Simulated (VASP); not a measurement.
All values below come from PBE GGA, VASP's PBE PAW potentials (set 64) (plane waves; VASP 6.6.1).

The input files of a VASP run:

KPOINTS:
```
Automatic mesh
0
Gamma
1 1 1
0 0 0
```

INCAR:
```
SYSTEM = SiH4
PREC = Normal
ENCUT = 450
EDIFF = 1E-5
NELM = 100
ALGO = Normal
LREAL = Auto
LASPH = .TRUE.
ISMEAR = 0
SIGMA = 0.05
GGA = PE
LWAVE = .TRUE.
LCHARG = .FALSE.
NELMIN = 4
SYMPREC = 1E-4
IBRION = 2
ISIF = 2
NSW = 70
EDIFFG = -0.03
```

### POSCAR
```
SiH4
1.0
 12.0000000000   0.0000000000   0.0000000000
  0.0000000000  12.5000000000   0.0000000000
  0.0000000000   0.0000000000  13.0000000000
Si H
1 4
Cart
  6.0000000000   6.2500000000   6.5000000000
  6.8561400000   7.1061375000   7.3561410000
  5.1438600000   5.3938625000   7.3561410000
  5.1438600000   7.1061375000   5.6438590000
  6.8561400000   5.3938625000   5.6438590000
```

POTCAR, in this order: Si H (PBE.64 set). Program: vasp_gam.

The run wrote:

OUTCAR:
```
 ion  position               nearest neighbor table
   1  0.500  0.500  0.500-   2 1.48   3 1.48   4 1.48   5 1.48
   2  0.571  0.568  0.566-   1 1.48
   3  0.429  0.432  0.566-   1 1.48
   4  0.429  0.568  0.434-   1 1.48
   5  0.571  0.432  0.434-   1 1.48
  LATTYP: Found a simple orthorhombic cell.
 ALAT       =    12.0000000000
 B/A-ratio  =     1.0416666667
 C/A-ratio  =     1.0833333333
 Subroutine PRICEL returns:
 Original cell was already a primitive cell.
 Subroutine GETGRP returns: Found  4 space group operations
The static configuration has the point symmetry D_2 .
The dynamic configuration has the point symmetry D_2 .
 Subroutine INISYM returns: Found  4 space group operations
 Subroutine IBZKPT returns following result:
 Found      1 irreducible k-points:

 Following reciprocal coordinates:
            Coordinates               Weight
  0.000000  0.000000  0.000000      1.000000
   k-points           NKPTS =      1   k-points in BZ     NKDIM =      1   number of bands    NBANDS=      8
   number of dos      NEDOS =    301   number of ions     NIONS =      5
   total plane-waves  NPLWV = 313600
   dimension x,y,z NGX =    64 NGY =   70 NGZ =   70
   dimension x,y,z NGXF=   128 NGYF=  140 NGZF=  140
   ions per type =               1   4
   PREC   = normal    normal or accurate (medium, high low for compatibility)
   ISTART =      0    job   : 0-new  1-cont  2-samecut
   ICHARG =      2    charge: 1-file 2-atom 10-const
   ISPIN  =      1    spin polarized calculation?
   LNONCOLLINEAR =      F non collinear calculations
   LSORBIT =      F    spin-orbit coupling
   INIWAV =      1    electr: 0-lowe 1-rand  2-diag
   ENCUT  =  450.0 eV  33.07 Ry    5.75 a.u.  20.76 21.62 22.49*2*pi/ulx,y,z
   NELM   =    100;   NELMIN=  4; NELMDL= -5     # of ELM steps
   EDIFF  = 0.1E-04   stopping-criterion for ELM
   LREAL  =      T    real-space projection
   NLSPLINE    = F    spline interpolate recip. space projectors
...
```

### OSZICAR
```
       N       E                     dE             d eps       ncg     rms          rms(c)
DAV:   1     0.540699667569E+02    0.54070E+02   -0.12414E+03    16   0.399E+02
DAV:   2     0.158339623816E+01   -0.52487E+02   -0.52487E+02    32   0.372E+01
DAV:   3    -0.193239158644E+02   -0.20907E+02   -0.20907E+02    16   0.614E+01
DAV:   4    -0.203847016427E+02   -0.10608E+01   -0.10608E+01    24   0.219E+01
DAV:   5    -0.203871535013E+02   -0.24519E-02   -0.24519E-02    24   0.116E+00    0.784E+00
DAV:   6    -0.194530478308E+02    0.93411E+00   -0.47930E-01    16   0.391E+00    0.445E+00
DAV:   7    -0.189089335710E+02    0.54411E+00   -0.11870E+00    24   0.624E+00    0.528E-01
DAV:   8    -0.189084523049E+02    0.48127E-03   -0.13086E-02    32   0.761E-01    0.191E-01
DAV:   9    -0.189027890682E+02    0.56632E-02   -0.54661E-03    16   0.408E-01    0.996E-02
DAV:  10    -0.189010793361E+02    0.17097E-02   -0.24689E-03    16   0.287E-01    0.398E-02
DAV:  11    -0.189031981562E+02   -0.21188E-02   -0.29637E-04    24   0.901E-02    0.400E-02
DAV:  12    -0.189068426941E+02   -0.36445E-02   -0.77796E-04    16   0.126E-01    0.183E-02
DAV:  13    -0.189101400397E+02   -0.32973E-02   -0.92015E-04    16   0.155E-01    0.161E-02
DAV:  14    -0.189103886028E+02   -0.24856E-03   -0.41971E-05    24   0.306E-02    0.815E-03
DAV:  15    -0.189108216484E+02   -0.43305E-03   -0.48211E-05    16   0.331E-02    0.723E-03
DAV:  16    -0.189108671791E+02   -0.45531E-04   -0.13297E-06    24   0.638E-03    0.343E-03
DAV:  17    -0.189109423909E+02   -0.75212E-04   -0.42172E-06    16   0.103E-02    0.224E-03
DAV:  18    -0.189109587292E+02   -0.16338E-04   -0.87324E-07    16   0.442E-03    0.774E-04
DAV:  19    -0.189109654786E+02   -0.67494E-05   -0.19237E-07    16   0.219E-03
   1 F= -.18910965E+02 E0= -.18910965E+02  d E =-.189110E+02
       N       E                     dE             d eps       ncg     rms          rms(c)
DAV:   1    -0.189136806710E+02   -0.27219E-02   -0.83202E-02    16   0.267E+00    0.121E-01
DAV:   2    -0.189134648415E+02    0.21583E-03   -0.57675E-04    24   0.202E-01    0.628E-02
DAV:   3    -0.189133881390E+02    0.76703E-04   -0.37938E-04    32   0.875E-02    0.272E-02
DAV:   4    -0.189133914827E+02   -0.33437E-05   -0.26187E-06    24   0.110E-02
   2 F= -.18913391E+02 E0= -.18913391E+02  d E =-.242600E-02
```

OUTCAR:
```
------------------------ aborting loop because EDIFF is reached ----------------------------------------
  FORCE on cell =-STRESS in cart. coord.  units (eV):
  Direction    XX          YY          ZZ          XY          YZ          ZX
  --------------------------------------------------------------------------------------
  Total       -0.0594940     -0.0783844     -0.0711190      0.0000000      0.0000000      0.0000000
  in kB       -0.0488820     -0.0644029     -0.0584334      0.0000000      0.0000000      0.0000000
  external PRESSURE =      -0.0572395 kB  Pullay stress =       0.0000000 kB
  volume of cell :     1950.00
      direct lattice vectors                 reciprocal lattice vectors
    12.000000000  0.000000000  0.000000000     0.083333333  0.000000000  0.000000000
     0.000000000 12.500000000  0.000000000     0.000000000  0.080000000  0.000000000
     0.000000000  0.000000000 13.000000000     0.000000000  0.000000000  0.076923077
 POSITION                                       TOTAL-FORCE (eV/Angst)
 -----------------------------------------------------------------------------------
      6.00000      6.25000      6.50000         0.000000      0.000000      0.000000
      6.86031      7.11031      7.36032         0.010984      0.010982      0.011115
      5.13969      5.38969      7.36032        -0.010984     -0.010982      0.011115
      5.13969      7.11031      5.63968        -0.010984      0.010982     -0.011115
      6.86031      5.38969      5.63968         0.010984     -0.010982     -0.011115
 -----------------------------------------------------------------------------------
    total drift:                               -0.000000     -0.000000     -0.000000
  FREE ENERGIE OF THE ION-ELECTRON SYSTEM (eV)
  ---------------------------------------------------
  free  energy   TOTEN  =       -18.9133914827 eV

  energy  without entropy=      -18.9133914827  energy(sigma->0) =      -18.91339148

 reached required accuracy - stopping structural energy minimisation
```
(Selected blocks of OUTCAR.)

File CONTCAR:
```
SiH4
   1.00000000000000
    12.0000000000000000    0.0000000000000000    0.0000000000000000
     0.0000000000000000   12.5000000000000000    0.0000000000000000
     0.0000000000000000    0.0000000000000000   13.0000000000000000
  Si              H
     1     4
Direct
     0.5000000000000000    0.5000000000000000    0.5000000000000000
     0.5716924645731039    0.5688251657880034    0.5661783535412779
     0.4283075354268961    0.4311748342119966    0.5661783535412779
     0.4283075354268961    0.5688251657880034    0.4338216464587221
     0.5716924645731039    0.4311748342119966    0.4338216464587221
```

The cell is a molecule in a box.
